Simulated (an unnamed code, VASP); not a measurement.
# WO2: VASP beside the unnamed code, part 3 of 3

One calculation is typed for both programs; each brings its own data sets. How far apart do they land? The cell is taken from a series of runs on this material, whose earlier steps may have relaxed, scaled, displaced or heated it; both programs get it as it stands.

VASP 6.6.1 and the unnamed code.

So far: VASP: zone-centre phonons, LDA, pair 1; the unnamed code: zone-centre phonons, LDA, pair 1; Comparison; VASP: zone-centre phonons, LDA, pair 2; the unnamed code: zone-centre phonons, LDA, pair 2; Side by side.

### Step 8. VASP: zone-centre phonons, LDA, pair 3

Level of this step: LDA, no spin polarisation; plane waves and PAW (W, O) (VASP).

Second derivatives magnify differences that forces hide, and they need a tight electronic threshold.

INCAR reads:

```
SYSTEM = WO2
PREC = Accurate
ENCUT = 600
EDIFF = 1E-08
NELM = 120
ISMEAR = 0
SIGMA = 0.01
LREAL = .FALSE.
ALGO = Normal
GGA = PW92
NBANDS = 15
LASPH = .TRUE.
LORBIT = 11
LWAVE = .FALSE.
LCHARG = .FALSE.
ISIF = 2
IBRION = 8
GGA_COMPAT = .FALSE.
EFERMI = MIDGAP
NELMDL = -8
KPAR = 2
```

POSCAR reads:

```
WO2
1.0
    2.9323622913      0.0000000000      0.0000000000
   -1.4661811457      2.4185716547      0.0000000000
    0.0000000000      0.0000000000     28.7000000000
W O
1 2
Direct
    0.3322633522      0.6645267045      0.3484320557
    0.6672016571      0.3344033144      0.3901516995
    0.6672016571      0.3344033144      0.3067124119
```

KPOINTS reads:

```
Automatic mesh
0
Gamma
12 12 1
0 0 0
```

PAW data sets: W and O (LDA family, release 64).

Launch:

```bash
$ mpirun -np 2 vasp_std
```

Numbers of over 12 decimals in the logs are rounded to 6 here.

The log of the run:

```text
[... set-up lines as in an earlier step ...]
 entering main loop
       N       E                     dE             d eps       ncg     rms          rms(c)
DAV:   1     0.178232916064E+03    0.17823E+03   -0.69741E+03  1290   0.983E+02
DAV:   2    -0.120056462076E+02   -0.19024E+03   -0.17412E+03  2222   0.211E+02
DAV:   3    -0.357449207628E+02   -0.23739E+02   -0.23513E+02  1864   0.996E+01
DAV:   4    -0.361234595993E+02   -0.37854E+00   -0.37705E+00  1578   0.150E+01
[...]
DAV:  26    -0.314732223839E+02   -0.23857E-07   -0.11862E-10  1296   0.624E-05    0.346E-05
DAV:  27    -0.314732224060E+02   -0.22148E-07   -0.88392E-11  1093   0.478E-05    0.180E-05
DAV:  28    -0.314732224117E+02   -0.56380E-08    0.34938E-11  1296   0.266E-05
   1 F= -.31473222E+02 E0= -.31473222E+02  d E =0.000000E+00
 Linear response reoptimize wavefunctions to high precision
DAV:   1    -0.314732224191E+02   -0.74174E-08    0.46901E-11  1107   0.253E-05
DAV:   2    -0.314732224191E+02   -0.10004E-10    0.59883E-11  1338   0.650E-06
 Linear response DOF=           6
 Linear response progress:
[...]
RMM:  13    -0.344473313806E+00   -0.39696E-07   -0.15012E-08  2386   0.406E-05    0.298E-06
RMM:  14    -0.344473294481E+00    0.19325E-07    0.37635E-08  2440   0.409E-05    0.979E-07
RMM:  15    -0.344473291103E+00    0.33778E-08    0.44024E-08  2314   0.265E-05    0.615E-07
 first order change of Fermi-energy  -0.23921E+00
 force on displaced ion       2 direction 2 :   0.000 -13.737  -1.651
 Linear response progress:
  Degree of freedom:   6/  6
       N       E                     dE             d eps       ncg     rms          rms(c)
RMM:   1    -0.414820131120E+00   -0.41482E+00    0.24581E-01  2508   0.427E+00
RMM:   2    -0.400992241464E+00    0.13828E-01   -0.75922E-03  1988   0.715E-01    0.604E-01
RMM:   3    -0.401167488209E+00   -0.17525E-03   -0.28386E-03  2147   0.363E-01    0.316E-01
RMM:   4    -0.401879057361E+00   -0.71157E-03   -0.93153E-04  2178   0.170E-01    0.194E-01
[...]
RMM:  17    -0.401745399755E+00    0.13464E-06   -0.89504E-08  2325   0.705E-05    0.270E-06
RMM:  18    -0.401745354624E+00    0.45131E-07   -0.86684E-08  2322   0.601E-05    0.141E-06
RMM:  19    -0.401745355663E+00   -0.10394E-08   -0.30614E-08  2236   0.264E-05    0.776E-07
 first order change of Fermi-energy  -0.17337E+01
 force on displaced ion       2 direction 3 :   0.000  -1.640 -27.617
 Linear response finished
```

From OUTCAR (step 8):

```text
  Total       -5.2219454     -1.7885552      0.2344949      0.0000000      0.0000000      0.0000000
  in kB      -41.1040326    -14.0784372      1.8458035      0.0000000      0.0000000      0.0000000
  external PRESSURE =     -17.7788887 kB  Pullay stress =       0.0000000 kB

 POSITION                                       TOTAL-FORCE (eV/Angst)
 -----------------------------------------------------------------------------------
     -0.00000      1.60721     10.00000         0.000000     -0.057198      0.000000
      1.46618      0.80878     11.19735        -0.000000      0.028599      0.134101
      1.46618      0.80878      8.80265        -0.000000      0.028599     -0.134101
 -----------------------------------------------------------------------------------
    total drift:                                0.000001      0.000275      0.000086

[... 1 part as in an earlier step ...]

[... 1 further part left out ...]
```

### Step 9. The unnamed code: zone-centre phonons, LDA, pair 3

The same cell, functional (in two slightly different forms) and mesh now go to the unnamed code, which takes its cutoff from its data sets.

The cell is taken from a series of runs on this material, whose earlier steps may have relaxed, scaled, displaced or heated it; both programs get it as it stands.

input.yaml reads:

```yaml
crystal:
  lattice:
    - [2.9323622913, 0.0, 0.0]
    - [-1.4661811457, 2.4185716547, 0.0]
    - [0.0, 0.0, 28.7]
  atoms:
    - { symbol: W, position: [0.3322633522, 0.6645267045, 0.3484320557] }
    - { symbol: O, position: [0.6672016571, 0.3344033144, 0.3901516995] }
    - { symbol: O, position: [0.6672016571, 0.3344033144, 0.3067124119] }
  periodic: [true, true, false]
kpoints:
  mp_grid: { grid: [12, 12, 1] }
hamiltonian:
  xc: lda
  pseudopotentials: { kind: paw, paw: { folder: soft_1 }, xc_functional: pbe }
scf:
  occupations: { method: fixed }
output:
  eigenvalues: true
phonons:
  method: dfpt
```

Launch:

```bash
$ dft run input.yaml --threads 4 --pin off --max-ram 16384MiB --backend cpu --events-out ev --progress --plain --runs-dir out
```

The log of the run:

```text
[...]
Crystal: 3 atoms, lattice volume = 203.544 Å³
Basis set: ecut = 420 eV, 3983 PW (Γ), exchange–correlation on 40×40×384 points (8 copies of the dense FFT grid, shifted against one another)
Bands: 17, of which v1, the nominal top of the filled ones, is band 13 counted from 1 (12 counted from 0)
Symmetry: 4 space group operations
[...]
k-point 2: bands = [... 9 lower, -11.9252, -11.8904, -9.7044, -7.2241, -4.6707, -3.9892, -3.7553, -3.1959]
  k-point 42: bands = [... 9 lower, -11.6089, -11.4414, -9.9768, -8.6077, -4.7172, -2.7390, -2.7137, -1.5977]
[...]
ASR residual: 1.484e-4 → 0.000e0 eV/Å²; symmetrization residual: 6.494e-6 eV/Å²
[...]
ASR residual per site (eV/Å²): 1.48e-4 4.35e-5 4.30e-5
  Γ frequencies (cm⁻¹): 0.00 0.00 0.00 458.40 461.71 479.82 489.18 685.73 722.62
[...]
[key lines of the parts left out:]
SCF converged after 11 iterations
Free energy (F): -11242.029885 eV
Fermi energy:    -6.313201 eV
```

Elapsed: 31 s, on 4 threads of Arm Neoverse V2, shared host; peak memory 0.75 GiB.

### Step 10. Side by side

What differs besides the data sets and the points named for the pairs above, as far as they apply: the data sets hold 26 valence electrons in the unnamed code (on its PAW soft_1 files) and 18 in VASP. Total energies have different zeros and are not compared.

The two programs side by side:

```tsv
quantity	unnamed code	VASP	difference
optical mode 1 (cm⁻¹)	458.4	473.7	-3.23 %
optical mode 2 (cm⁻¹)	461.7	473.9	-2.58 %
optical mode 3 (cm⁻¹)	479.8	492.7	-2.62 %
optical mode 4 (cm⁻¹)	489.2	504.7	-3.07 %
optical mode 5 (cm⁻¹)	685.7	692.5	-0.98 %
optical mode 6 (cm⁻¹)	722.6	732.9	-1.40 %
```

Modes are paired by rising frequency, not by their patterns, so a pair may set unlike modes beside each other; they are those without the splitting of longitudinal modes. Where the cell holds vacuum, a pressure given here is an average over it and none of the material.

### Step 11. Summary of results

```json
{
  "r.m.s. difference of the optical zone-centre modes, each program's sorted by frequency (zone-centre phonons, LDA, pair 1)": "13 cm⁻¹",
  "difference in optical mode 4 (zone-centre phonons, LDA, pair 1)": "-3.1 %",
  "r.m.s. difference of the optical zone-centre modes, each program's sorted by frequency (zone-centre phonons, LDA, pair 2)": "13 cm⁻¹",
  "difference in optical mode 2 (zone-centre phonons, LDA, pair 2)": "-3.2 %",
  "r.m.s. difference of the optical zone-centre modes, each program's sorted by frequency (zone-centre phonons, LDA, pair 3)": "13 cm⁻¹",
  "difference in optical mode 1 (zone-centre phonons, LDA, pair 3)": "-3.2 %"
}
```

What this shows: The r.m.s. difference of the optical zone-centre modes, each program's sorted by frequency is 13 cm⁻¹ (zone-centre phonons, LDA, pair 1). The data sets hold unlike numbers of valence electrons (26 in the unnamed code and 18 in VASP), so part of the differences may come from the potentials. Among the rows given in per cent, the largest difference of the zone-centre phonons, LDA, pair 1 pair is in optical mode 4, -3.1 %. Among the rows given in per cent, the largest difference of the zone-centre phonons, LDA, pair 2 pair is in optical mode 2, -3.2 %. Among the rows given in per cent, the largest difference of the zone-centre phonons, LDA, pair 3 pair is in optical mode 1, -3.2 %. Such differences can come from data sets, numerical settings and the points named under the comparisons, not from the functional's error against experiment.

[Lines on the potential files, build, host, timing and source positions are cut from VASP's logs without a mark.]

[Logs are printed without paths, hosts, clocks, repeated set-up lines and the standing remarks that a program may print on its own settings, such as how far it seeks lower states.]

[Hosts, paths, dates, database ids (printed as entryN), source tags and the programs' standing remarks are cut or masked in the printed files.]

[VASP runs that did not converge can be left out without a line of their own.]
